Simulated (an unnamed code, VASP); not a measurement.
One calculation of HfBrF3, two programs

The input INCAR:

```
ALGO = Normal
EDIFF = 1E-7
EDIFFG = -0.01
ENCUT = 600
GGA = PE
IBRION = 2
ISIF = 3
ISMEAR = 0
LASPH = T
LCHARG = F
LREAL = F
LWAVE = F
NELM = 60
NSW = 100
PREC = Accurate
SIGMA = 0.1
```

The input KPOINTS:

```
k-points
0
Gamma
  8 8 8
```

Contents of POSCAR:

```
HfBrF3
1.0
    4.5671005378      0.0000000000      0.0000000000
    0.0000000000      4.5671005378      0.0000000000
    0.0000000000      0.0000000000      4.5671005378
Hf Br F
1 1 3
Direct
    0.0000000000      0.0000000000      0.0000000000
    0.5000000000      0.5000000000      0.5000000000
    0.5000000000      0.5000000000      0.0000000000
    0.5000000000      0.0000000000      0.5000000000
    0.0000000000      0.5000000000      0.5000000000
```

Input for the unnamed code:

```yaml
crystal:
  lattice:
    - [4.5671005378, 0.0, 0.0]
    - [0.0, 4.5671005378, 0.0]
    - [0.0, 0.0, 4.5671005378]
  atoms:
    - { symbol: Hf, position: [0.0, 0.0, 0.0] }
    - { symbol: Br, position: [0.5, 0.5, 0.5] }
    - { symbol: F, position: [0.5, 0.5, 0.0] }
    - { symbol: F, position: [0.5, 0.0, 0.5] }
    - { symbol: F, position: [0.0, 0.5, 0.5] }
basis:
  ecutwfc: 420
kpoints:
  mp_grid: { grid: [8, 8, 8] }
hamiltonian:
  xc: pbe
scf:
  occupations: { method: gaussian, width: 0.1 }
output:
  forces: true
  stress: true
  eigenvalues: true
  write_density: true
  write_potential: true
  elf: true
  volumetric_format: npy
relax:
  adjacent_minimum: "off"
  f_tol: 0.01
  max_steps: 80
  cell: { stress_tol: 0.05 }
```

Change from the starting cell: species swapped into the SrTaO3 type (Pm-3m, No. 221).

Alike in both runs: task relaxation of cell and atoms; functional PBE; k mesh 8 × 8 × 8; occupations gaussian, width 0.1 eV; no spin polarisation.

|  | VASP | unnamed code |
| --- | --- | --- |
| version | VASP 6.6.1 | unnamed code |
| potentials or method | VASP PAW PBE potentials, release 64 (Hf_pv, Br, F) | scalar-relativistic, plane waves, PAW |
| plane-wave cutoff (eV) | 600 | 420 |
| valence electrons in the cell | 38 | 54 |

VASP gave:

- gap on the k mesh at the Fermi level, each at its own relaxed structure (eV): none
- relaxed volume (Å³/atom): 18.96
- relaxed cell length with the largest relative difference (Å): 4.560

Q: Estimate the unnamed code's values.

A: gap on the k mesh at the Fermi level, each at its own relaxed structure (eV): none; relaxed volume (Å³/atom): 19.08; relaxed cell length with the largest relative difference (Å): 4.569.

A gap of «none» marks a metal or a gap that the smearing closes. The two sets of potentials don't hold the same shells in valence.

Spin-orbit coupling is left out, which matters for the levels of Hf.

How long it took:

|  | unnamed code | VASP |
| --- | --- | --- |
| wall time | 8.1 s | not given |
| run on | 1 thread | 1 core |
| processor | AMD EPYC 9R45 (Zen 5) | AMD EPYC 7R43 (Zen 3) |
| launch command | `dft run input.yaml --threads 1 --pin off --max-ram 2048MiB --backend cpu --events-out ev --progress --plain --runs-dir out` | `mpirun -np 1 vasp_std > vasp.out` |

Each time is that of a single run on a shared host, so it is rough. The unnamed code's time covers its whole relaxation, of 3 steps. The unnamed code was a development build. These times show the scale of the cost.
